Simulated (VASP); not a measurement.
OSZICAR of a VASP run on Mg2Si (antifluorite):

**OSZICAR**
```
       N       E                     dE             d eps       ncg     rms          rms(c)
DAV:   1    -0.329825810797E+01   -0.32983E+01   -0.28949E+03   256   0.710E+02
DAV:   2    -0.184286832925E+02   -0.15130E+02   -0.13974E+02   376   0.666E+01
DAV:   3    -0.187181309039E+02   -0.28945E+00   -0.28945E+00   320   0.108E+01
DAV:   4    -0.187192515154E+02   -0.11206E-02   -0.11206E-02   440   0.782E-01
DAV:   5    -0.187192521757E+02   -0.66026E-06   -0.66026E-06   304   0.199E-02    0.426E+00
DAV:   6    -0.177303704043E+02    0.98888E+00   -0.10827E+00   328   0.568E+00    0.296E+00
DAV:   7    -0.176345264873E+02    0.95844E-01   -0.66269E-01   320   0.370E+00    0.130E+00
DAV:   8    -0.176358405992E+02   -0.13141E-02   -0.24195E-01   256   0.296E+00    0.643E-01
DAV:   9    -0.176644126490E+02   -0.28572E-01   -0.49318E-02   256   0.150E+00    0.154E-01
DAV:  10    -0.176654997102E+02   -0.10871E-02   -0.37773E-03   288   0.540E-01    0.604E-02
DAV:  11    -0.176648690774E+02    0.63063E-03   -0.18118E-04   328   0.152E-01    0.462E-02
DAV:  12    -0.176659801550E+02   -0.11111E-02   -0.74005E-04   272   0.259E-01    0.131E-02
DAV:  13    -0.176660017669E+02   -0.21612E-04   -0.10892E-04   296   0.776E-02    0.835E-03
DAV:  14    -0.176659965585E+02    0.52085E-05   -0.71955E-06   288   0.322E-02    0.438E-03
DAV:  15    -0.176660044793E+02   -0.79208E-05   -0.82820E-06   288   0.358E-02    0.268E-03
DAV:  16    -0.176660042882E+02    0.19108E-06   -0.57649E-07   368   0.927E-03    0.178E-03
DAV:  17    -0.176660055561E+02   -0.12679E-05   -0.73366E-07   272   0.917E-03    0.405E-04
DAV:  18    -0.176660047893E+02    0.76671E-06   -0.18263E-07   232   0.408E-03    0.223E-04
DAV:  19    -0.176660049317E+02   -0.14239E-06   -0.12820E-08   152   0.984E-04    0.205E-04
DAV:  20    -0.176660049085E+02    0.23229E-07   -0.72276E-10   152   0.266E-04
   1 F= -.17277136E+02 E0= -.17277136E+02  d E =-.172771E+02
```

Q: Which electronic solver shows in the log?

A: It is blocked Davidson (ALGO = Normal, or the opening steps of other solvers). The INCAR had ALGO = Normal.

Q: Can the final energy be trusted as converged?

A: Self-consistency was reached. It stopped with EDIFF = 1E-7, NELM = 100, NSW = 40 and EDIFFG = -0.01 after 1 ionic step (r2SCAN meta-GGA, plane waves, VASP's PBE PAW potentials (set 64)).

The compound is Mg2Si in the antifluorite structure. It was relaxed first under an external pressure of 1 GPa, and this run repeats the relaxation at the same pressure (PSTRESS = 10). F and E0 in the last line therefore include the pressure–volume term: they are the enthalpy, -17.277 eV, while the energy itself is -17.666 eV.
